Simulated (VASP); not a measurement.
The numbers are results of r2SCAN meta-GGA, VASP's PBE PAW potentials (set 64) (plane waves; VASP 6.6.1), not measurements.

VASP ran on this input.

POSCAR:
```
NiSbS
1.0
  5.9045539401   0.0000000000   0.0000000000
  0.0000000000   5.9045539401   0.0000000000
  0.0000000000   0.0000000000   5.9045539401
Ni Sb S
4 4 4
Cart
  5.8278688156   5.8278688156   5.8278688156
  2.8755918456   3.0289620945   0.0766851245
  0.0766851245   2.8755918456   3.0289620945
  3.0289620945   0.0766851245   2.8755918456
  3.8425704608   3.8425704608   3.8425704608
  0.8902934907   5.0142604494   2.0619834793
  2.0619834793   0.8902934907   5.0142604494
  5.0142604494   2.0619834793   0.8902934907
  2.2338206352   2.2338206352   2.2338206352
  5.1860976052   0.7184563349   3.6707333049
  3.6707333049   5.1860976052   0.7184563349
  0.7184563349   3.6707333049   5.1860976052
```

### INCAR
```
ALGO = Normal
EDIFF = 1E-6
EDIFFG = -0.02
ENCUT = 400
IBRION = 2
ISIF = 3
ISMEAR = 1
ISPIN = 2
LASPH = T
LCHARG = F
LMAXMIX = 4
LMIXTAU = T
LORBIT = 10
LREAL = F
LWAVE = F
MAGMOM = ...
METAGGA = R2SCAN
NELM = 100
NSW = 60
PREC = Accurate
SIGMA = 0.1
SYSTEM = NiSbS
```

**KPOINTS**
```
Automatic mesh
0
Gamma
5 5 5
0 0 0
```

POTCAR, in this order: Ni Sb S (PBE.64 set). Program: vasp_std.

What VASP printed:

### OSZICAR
```
...
DAV:   2    -0.186855188417E+03   -0.15648E-01   -0.88920E-02  3508   0.342E+00    0.988E-01
DAV:   3    -0.186843995924E+03    0.11192E-01   -0.42339E-02  2852   0.309E+00    0.240E-01
DAV:   4    -0.186844084094E+03   -0.88170E-04   -0.38131E-03  2688   0.374E-01    0.160E-01
DAV:   5    -0.186844018938E+03    0.65155E-04   -0.45659E-04  3268   0.221E-01    0.632E-02
DAV:   6    -0.186844057064E+03   -0.38125E-04   -0.42254E-04  2496   0.934E-02    0.298E-02
DAV:   7    -0.186844080714E+03   -0.23650E-04   -0.78443E-05  2568   0.509E-02    0.255E-02
DAV:   8    -0.186844077966E+03    0.27479E-05   -0.18821E-05  2580   0.227E-02    0.197E-02
DAV:   9    -0.186844076157E+03    0.18091E-05   -0.19120E-05  2688   0.292E-02    0.301E-03
DAV:  10    -0.186844079426E+03   -0.32692E-05   -0.99318E-06  2520   0.159E-02    0.591E-03
DAV:  11    -0.186844080955E+03   -0.15286E-05   -0.13863E-06  1476   0.761E-03    0.268E-03
DAV:  12    -0.186844081117E+03   -0.16233E-06   -0.34518E-07  1416   0.375E-03
   6 F= -.18684408E+03 E0= -.18684465E+03  d E =-.188602E-01  mag=     0.0000
       N       E                     dE             d eps       ncg     rms          rms(c)
DAV:   1    -0.186839485695E+03    0.45953E-02   -0.25459E+01  2376   0.198E+01    0.186E+00
DAV:   2    -0.186954196833E+03   -0.11471E+00   -0.67132E-01  3364   0.974E+00    0.276E+00
DAV:   3    -0.186864102828E+03    0.90094E-01   -0.32405E-01  2836   0.878E+00    0.593E-01
DAV:   4    -0.186865548418E+03   -0.14456E-02   -0.31011E-02  2596   0.947E-01    0.415E-01
DAV:   5    -0.186865250328E+03    0.29809E-03   -0.32449E-03  3220   0.593E-01    0.178E-01
DAV:   6    -0.186865466503E+03   -0.21618E-03   -0.30997E-03  2472   0.253E-01    0.780E-02
DAV:   7    -0.186865689491E+03   -0.22299E-03   -0.57379E-04  2568   0.144E-01    0.693E-02
DAV:   8    -0.186865676211E+03    0.13280E-04   -0.71342E-05  2596   0.417E-02    0.527E-02
DAV:   9    -0.186865666380E+03    0.98306E-05   -0.76592E-05  3104   0.607E-02    0.120E-02
DAV:  10    -0.186865671127E+03   -0.47471E-05   -0.49590E-05  2484   0.365E-02    0.116E-02
DAV:  11    -0.186865681889E+03   -0.10762E-04   -0.12055E-05  2520   0.197E-02    0.768E-03
DAV:  12    -0.186865681906E+03   -0.16873E-07   -0.14723E-06  1512   0.679E-03
   7 F= -.18686568E+03 E0= -.18686632E+03  d E =-.404610E-01  mag=     0.0000
       N       E                     dE             d eps       ncg     rms          rms(c)
DAV:   1    -0.187022558444E+03   -0.15688E+00   -0.46068E+00  2876   0.151E+01    0.395E+00
DAV:   2    -0.187454543177E+03   -0.43198E+00   -0.31337E+00  2712   0.259E+01    0.687E+00
DAV:   3    -0.186874636813E+03    0.57991E+00   -0.14010E+00  2760   0.181E+01    0.835E-01
DAV:   4    -0.186877841697E+03   -0.32049E-02   -0.91094E-02  2556   0.130E+00    0.458E-01
DAV:   5    -0.186875669744E+03    0.21720E-02   -0.78335E-03  3156   0.125E+00    0.151E-01
DAV:   6    -0.186875667785E+03    0.19596E-05   -0.31794E-03  2632   0.329E-01    0.880E-02
DAV:   7    -0.186875864388E+03   -0.19660E-03   -0.40442E-04  3184   0.156E-01    0.693E-02
DAV:   8    -0.186875801008E+03    0.63380E-04   -0.17220E-04  2568   0.588E-02    0.475E-02
DAV:   9    -0.186875848413E+03   -0.47405E-04   -0.19011E-04  2556   0.745E-02    0.232E-02
DAV:  10    -0.186875873763E+03   -0.25350E-04   -0.67958E-05  2764   0.621E-02    0.635E-03
DAV:  11    -0.186875877544E+03   -0.37810E-05   -0.88721E-06  2616   0.202E-02    0.363E-03
DAV:  12    -0.186875879504E+03   -0.19603E-05   -0.15536E-06  1536   0.873E-03    0.138E-03
DAV:  13    -0.186875879517E+03   -0.12691E-07   -0.32138E-07  1464   0.496E-03
   8 F= -.18687588E+03 E0= -.18687626E+03  d E =-.101976E-01  mag=     0.0000
       N       E                     dE             d eps       ncg     rms          rms(c)
DAV:   1    -0.186876026950E+03   -0.14745E-03   -0.42128E-03  3000   0.451E-01    0.123E-01
DAV:   2    -0.186876446907E+03   -0.41996E-03   -0.30061E-03  2736   0.790E-01    0.212E-01
DAV:   3    -0.186875886353E+03    0.56055E-03   -0.13344E-03  2724   0.588E-01    0.219E-02
DAV:   4    -0.186875891882E+03   -0.55288E-05   -0.99453E-05  2556   0.331E-02    0.173E-02
DAV:   5    -0.186875889531E+03    0.23507E-05   -0.10189E-05  2924   0.465E-02    0.485E-03
DAV:   6    -0.186875890209E+03   -0.67784E-06   -0.30715E-06  1940   0.802E-03
   9 F= -.18687589E+03 E0= -.18687628E+03  d E =-.102083E-01  mag=     0.0000
       N       E                     dE             d eps       ncg     rms          rms(c)
DAV:   1    -0.186883057174E+03   -0.71676E-02   -0.11281E+00  2376   0.467E+00    0.624E-01
DAV:   2    -0.186896292502E+03   -0.13235E-01   -0.88948E-02  3236   0.352E+00    0.927E-01
DAV:   3    -0.186886033692E+03    0.10259E-01   -0.33398E-02  3000   0.278E+00    0.162E-01
DAV:   4    -0.186886199684E+03   -0.16599E-03   -0.28441E-03  2756   0.302E-01    0.104E-01
DAV:   5    -0.186886218949E+03   -0.19265E-04   -0.27283E-04  3292   0.185E-01    0.348E-02
DAV:   6    -0.186886244906E+03   -0.25957E-04   -0.14604E-04  2580   0.626E-02    0.176E-02
DAV:   7    -0.186886248744E+03   -0.38381E-05   -0.30985E-05  2556   0.307E-02    0.148E-02
DAV:   8    -0.186886250492E+03   -0.17478E-05   -0.62877E-06  2604   0.146E-02    0.103E-02
DAV:   9    -0.186886247634E+03    0.28584E-05   -0.68844E-06  2556   0.186E-02    0.299E-03
DAV:  10    -0.186886250098E+03   -0.24639E-05   -0.54564E-06  2532   0.140E-02    0.244E-03
DAV:  11    -0.186886250588E+03   -0.49095E-06   -0.33203E-07  1476   0.345E-03
  10 F= -.18688625E+03 E0= -.18688657E+03  d E =-.103604E-01  mag=     0.0000
       N       E                     dE             d eps       ncg     rms          rms(c)
DAV:   1    -0.186887061461E+03   -0.81136E-03   -0.35009E-01  2376   0.261E+00    0.348E-01
DAV:   2    -0.186891130766E+03   -0.40693E-02   -0.27361E-02  3236   0.195E+00    0.513E-01
DAV:   3    -0.186888000278E+03    0.31305E-02   -0.10242E-02  2984   0.154E+00    0.913E-02
DAV:   4    -0.186888049930E+03   -0.49653E-04   -0.86136E-04  2756   0.171E-01    0.573E-02
DAV:   5    -0.186888059739E+03   -0.98085E-05   -0.84946E-05  3308   0.101E-01    0.186E-02
DAV:   6    -0.186888068697E+03   -0.89580E-05   -0.44312E-05  2568   0.352E-02    0.960E-03
DAV:   7    -0.186888069740E+03   -0.10428E-05   -0.94998E-06  2568   0.169E-02    0.806E-03
DAV:   8    -0.186888069958E+03   -0.21858E-06   -0.18383E-06  1576   0.853E-03
  11 F= -.18688807E+03 E0= -.18688836E+03  d E =-.121797E-01  mag=     0.0000
       N       E                     dE             d eps       ncg     rms          rms(c)
DAV:   1    -0.186888075848E+03   -0.61081E-05   -0.40246E-03  2424   0.286E-01    0.389E-02
DAV:   2    -0.186888129970E+03   -0.54122E-04   -0.34181E-04  3220   0.223E-01    0.583E-02
DAV:   3    -0.186888089498E+03    0.40472E-04   -0.12748E-04  3032   0.171E-01    0.104E-02
DAV:   4    -0.186888090686E+03   -0.11873E-05   -0.10435E-05  2516   0.178E-02    0.683E-03
DAV:   5    -0.186888091366E+03   -0.68055E-06   -0.94037E-07  1488   0.126E-02
  12 F= -.18688809E+03 E0= -.18688838E+03  d E =-.122012E-01  mag=     0.0000
       N       E                     dE             d eps       ncg     rms          rms(c)
DAV:   1    -0.186889107184E+03   -0.10165E-02   -0.16141E-01  2488   0.193E+00    0.399E-01
DAV:   2    -0.186893815579E+03   -0.47084E-02   -0.33232E-02  3156   0.238E+00    0.647E-01
DAV:   3    -0.186888740857E+03    0.50747E-02   -0.14444E-02  2848   0.185E+00    0.863E-02
DAV:   4    -0.186888809824E+03   -0.68967E-04   -0.11215E-03  2628   0.159E-01    0.707E-02
DAV:   5    -0.186888773718E+03    0.36106E-04   -0.97048E-05  3276   0.133E-01    0.274E-02
DAV:   6    -0.186888767444E+03    0.62734E-05   -0.65481E-05  2572   0.371E-02    0.151E-02
DAV:   7    -0.186888769233E+03   -0.17890E-05   -0.13829E-05  3004   0.263E-02    0.128E-02
DAV:   8    -0.186888768089E+03    0.11449E-05   -0.60982E-06  2492   0.113E-02    0.959E-03
DAV:   9    -0.186888768663E+03   -0.57456E-06   -0.47828E-07  1452   0.512E-03
  13 F= -.18688877E+03 E0= -.18688892E+03  d E =-.677297E-03  mag=     0.0000
```

OUTCAR:
```
------------------------ aborting loop because EDIFF is reached ----------------------------------------
  FORCE on cell =-STRESS in cart. coord.  units (eV):
  Direction    XX          YY          ZZ          XY          YZ          ZX
  --------------------------------------------------------------------------------------
  Total       -0.1937303     -0.1937303     -0.1937303      0.0000000      0.0000000      0.0000000
  in kB       -1.4886004     -1.4886004     -1.4886004      0.0000000      0.0000000      0.0000000
  external PRESSURE =      -1.4886004 kB  Pullay stress =       0.0000000 kB
  volume of cell :      208.51
      direct lattice vectors                 reciprocal lattice vectors
     5.929844942  0.000000000  0.000000000     0.168638474  0.000000000 -0.000000000
    -0.000000000  5.929844942 -0.000000000    -0.000000000  0.168638474  0.000000000
     0.000000000 -0.000000000  5.929844942    -0.000000000  0.000000000  0.168638474
 POSITION                                       TOTAL-FORCE (eV/Angst)
 -----------------------------------------------------------------------------------
      5.82955      5.82955      5.82955        -0.005290     -0.005290     -0.005290
      2.86463      3.06521      0.10029        -0.005290      0.005290      0.005290
      0.10029      2.86463      3.06521         0.005290     -0.005290      0.005290
      3.06521      0.10029      2.86463         0.005290      0.005290     -0.005290
      3.72095      3.72095      3.72095         0.002086      0.002086      0.002086
      0.75603      5.17382      2.20889         0.002086     -0.002086     -0.002086
      2.20889      0.75603      5.17382        -0.002086      0.002086     -0.002086
      5.17382      2.20889      0.75603        -0.002086     -0.002086      0.002086
      2.25834      2.25834      2.25834        -0.007264     -0.007264     -0.007264
      5.22326      0.70658      3.67150        -0.007264      0.007264      0.007264
      3.67150      5.22326      0.70658         0.007264     -0.007264      0.007264
      0.70658      3.67150      5.22326         0.007264      0.007264     -0.007264
 -----------------------------------------------------------------------------------
    total drift:                               -0.000002     -0.000001     -0.000000
  FREE ENERGIE OF THE ION-ELECTRON SYSTEM (eV)
  ---------------------------------------------------
  free  energy   TOTEN  =      -186.8887686631 eV

  energy  without entropy=     -186.8892277602  energy(sigma->0) =     -186.88892170

 total charge

# of ion       s       p       d       tot
------------------------------------------
    1        0.434   0.520   8.412   9.366
    2        0.434   0.520   8.412   9.366
    3        0.434   0.520   8.412   9.366
    4        0.434   0.520   8.412   9.366
    5        1.190   1.127   0.067   2.383
    6        1.190   1.127   0.067   2.383
    7        1.190   1.127   0.067   2.383
    8        1.190   1.127   0.067   2.383
    9        1.339   2.340   0.000   3.679
   10        1.339   2.340   0.000   3.679
   11        1.339   2.340   0.000   3.679
   12        1.339   2.340   0.000   3.679
--------------------------------------------------
tot         11.852  15.945  33.915  61.712

 magnetization (x)

# of ion       s       p       d       tot
------------------------------------------
    1       -0.000  -0.000   0.000   0.000
    2       -0.000  -0.000   0.000   0.000
    3       -0.000  -0.000   0.000   0.000
    4       -0.000  -0.000   0.000   0.000
    5        0.000  -0.000  -0.000  -0.000
    6        0.000  -0.000  -0.000  -0.000
    7        0.000  -0.000  -0.000  -0.000
    8        0.000  -0.000  -0.000  -0.000
    9        0.000   0.000   0.000   0.000
   10        0.000   0.000   0.000   0.000
   11        0.000   0.000   0.000   0.000
   12        0.000   0.000   0.000   0.000
--------------------------------------------------
tot          0.000   0.000   0.000   0.000

 reached required accuracy - stopping structural energy minimisation
```
(Selected blocks of OUTCAR.)

### CONTCAR
```
NiSbS
   1.00000000000000
     5.9298449415145491    0.0000000000000000    0.0000000000000000
    -0.0000000000000000    5.9298449415145491   -0.0000000000000000
     0.0000000000000000   -0.0000000000000000    5.9298449415145491
  Ni              Sb              S
     4     4     4
Direct
     0.9830870257445132    0.9830870257445132    0.9830870257445132
     0.4830870257445132    0.5169129742554868    0.0169129742554867
     0.0169129742554867    0.4830870257445132    0.5169129742554868
     0.5169129742554868    0.0169129742554867    0.4830870257445132
     0.6274953522979875    0.6274953522979875    0.6274953522979875
     0.1274953522979875    0.8725046477020125    0.3725046477020125
     0.3725046477020125    0.1274953522979875    0.8725046477020125
     0.8725046477020125    0.3725046477020125    0.1274953522979875
     0.3808431175467041    0.3808431175467041    0.3808431175467041
     0.8808431175467042    0.1191568824532959    0.6191568824532958
     0.6191568824532958    0.8808431175467042    0.1191568824532959
     0.1191568824532959    0.6191568824532958    0.8808431175467042
```

File OUTCAR:
```
 val. band max:        8.8475338364   @ k =   0.4000   0.4000   0.0000

 cond. band min:       8.9216618914   @ k =   0.2000   0.2000   0.0000


 Fermi energy:         8.8826615470

 spin component 1

 k-point     1 :       0.0000    0.0000    0.0000
  band No.  band energies     occupation
      1      -6.9690      1.00000
      2      -5.3831      1.00000
      3      -5.3831      1.00000
      4      -5.3831      1.00000
      5      -1.2523      1.00000
      6      -1.2523      1.00000
      7      -1.2523      1.00000
      8      -0.6399      1.00000
      9       2.6607      1.00000
     10       2.6607      1.00000
     11       2.6607      1.00000
     12       3.4973      1.00000
     13       3.4973      1.00000
     14       3.4973      1.00000
     15       3.9063      1.00000
     16       3.9063      1.00000
     17       4.1163      1.00000
     18       4.1163      1.00000
     19       4.1163      1.00000
     20       5.0839      1.00000
     21       5.1006      1.00000
     22       5.1006      1.00000
     23       5.1006      1.00000
     24       5.6867      1.00000
     25       5.6867      1.00000
     26       6.5098      1.00000
     27       6.5098      1.00000
     28       6.5098      1.00000
     29       6.6637      1.00000
     30       6.6637      1.00000
     31       6.6637      1.00000
     32       6.6903      1.00000
     33       6.6903      1.00000
     34       6.8492      1.00000
     35       6.9848      1.00000
     36       6.9848      1.00000
     37       6.9848      1.00000
     38       7.3519      1.00000
     39       7.3519      1.00000
     40       7.3519      1.00000
     41       8.2474      1.00000
     42       8.2474      1.00000
     43       8.2474      1.00000
     44       9.9151     -0.00000
     45      10.5226     -0.00000
     46      10.5226     -0.00000
     47      10.5226     -0.00000
     48      11.6435      0.00000
     49      11.6435      0.00000
...
```

The run started spin-polarised and ended non-magnetic; other spin orders were not tried. The result is a metal: the printed band edges are levels on either side of the Fermi energy on this k-mesh, not a gap. Unless said otherwise, spin-orbit coupling is left out, though it shifts the bands of the heavy elements here.

The compound is NiSbS in the sg198 structure. This run relaxes it. Symmetry was kept, so distortions that lower it aren't found. The start is the result of an earlier pass.
